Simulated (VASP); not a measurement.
Output of a VASP run:

### OSZICAR
```
       N       E                     dE             d eps       ncg     rms          rms(c)
DAV:   1     0.101392801261E+03    0.10139E+03   -0.11199E+04   840   0.131E+03
DAV:   2    -0.138361038320E+02   -0.11523E+03   -0.11265E+03  1078   0.259E+02
DAV:   3    -0.195221616855E+02   -0.56861E+01   -0.56707E+01  1176   0.521E+01
DAV:   4    -0.195871576824E+02   -0.64996E-01   -0.64977E-01  1120   0.661E+00
DAV:   5    -0.195886703957E+02   -0.15127E-02   -0.15123E-02  1211   0.904E-01    0.497E+01
DAV:   6    -0.179068900835E+02    0.16818E+01   -0.58481E+00  1008   0.120E+01    0.373E+01
DAV:   7    -0.178613253585E+02    0.45565E-01   -0.15942E+00  1134   0.805E+00    0.351E+00
DAV:   8    -0.178173194390E+02    0.44006E-01   -0.21135E-01  1008   0.302E+00    0.173E+00
DAV:   9    -0.178135012609E+02    0.38182E-02   -0.31106E-02  1148   0.111E+00    0.718E-01
DAV:  10    -0.178135785359E+02   -0.77275E-04   -0.28904E-03  1120   0.326E-01    0.311E-01
DAV:  11    -0.178136630479E+02   -0.84512E-04   -0.53168E-04  1143   0.147E-01    0.406E-01
DAV:  12    -0.178136165532E+02    0.46495E-04   -0.18278E-04  1092   0.754E-02    0.599E-02
DAV:  13    -0.178136174073E+02   -0.85412E-06   -0.78894E-06  1197   0.211E-02    0.124E-02
DAV:  14    -0.178136174739E+02   -0.66573E-07   -0.83985E-07  1183   0.612E-03
   1 F= -.17813617E+02 E0= -.17813617E+02  d E =-.178136E+02
```

OUTCAR:
```
------------------------ aborting loop because EDIFF is reached ----------------------------------------
  FORCE on cell =-STRESS in cart. coord.  units (eV):
  Direction    XX          YY          ZZ          XY          YZ          ZX
  --------------------------------------------------------------------------------------
  Total       -0.0018847     -0.0018847      0.0089507      0.0000000      0.0000000      0.0000000
  in kB       -0.0457804     -0.0457804      0.2174116      0.0000000      0.0000000      0.0000000
  external PRESSURE =       0.0419503 kB  Pullay stress =       0.0000000 kB
  volume of cell :       65.96
      direct lattice vectors                 reciprocal lattice vectors
     1.806911125 -3.129661660  0.000000000     0.276715325 -0.159761678  0.000000000
     1.806911125  3.129661660  0.000000000     0.276715325  0.159761678  0.000000000
     0.000000000  0.000000000  5.832011739     0.000000000  0.000000000  0.171467419
  FREE ENERGIE OF THE ION-ELECTRON SYSTEM (eV)
  ---------------------------------------------------
  free  energy   TOTEN  =       -17.8136174739 eV

  energy  without entropy=      -17.8136174739  energy(sigma->0) =      -17.81361747

 reached required accuracy - stopping structural energy minimisation
```
(Selected blocks of OUTCAR.)

### POSCAR
```
HfS2
1
    1.8069111249    -3.1296616604     0.0000000000
    1.8069111249     3.1296616604     0.0000000000
    0.0000000000     0.0000000000     5.8320117393
Hf S
1 2
Direct
  0.0000000000   0.0000000000   1.0000000000
  0.3333330000   0.6666670000   0.2492685843
  0.6666670000   0.3333330000   0.7507314157
```

Q: Reconstruct the remaining input files.

A: One answer among several that fit: the input of the run itself, optB86b-vdW, plane waves, VASP's PBE PAW potentials (set 64).

### KPOINTS
```
Automatic mesh
0
Gamma
7 7 4
0 0 0
```

INCAR:
```
SYSTEM = HfS2
PREC = Accurate
ENCUT = 520
EDIFF = 1E-7
NELM = 100
ALGO = Normal
LREAL = .FALSE.
LASPH = .TRUE.
ISMEAR = 0
SIGMA = 0.05
GGA = MK
PARAM1 = 0.1234
PARAM2 = 1.0
LUSE_VDW = .TRUE.
AGGAC = 0.0
LMAXMIX = 6
LWAVE = .FALSE.
LCHARG = .FALSE.
ISIF = 4
IBRION = 2
NSW = 30
EDIFFG = -0.01
```

POTCAR, in this order: Hf_pv S (PBE.64 set). Program: vasp_std.

The compound is HfS2 in the 1T layered structure. It was relaxed first.
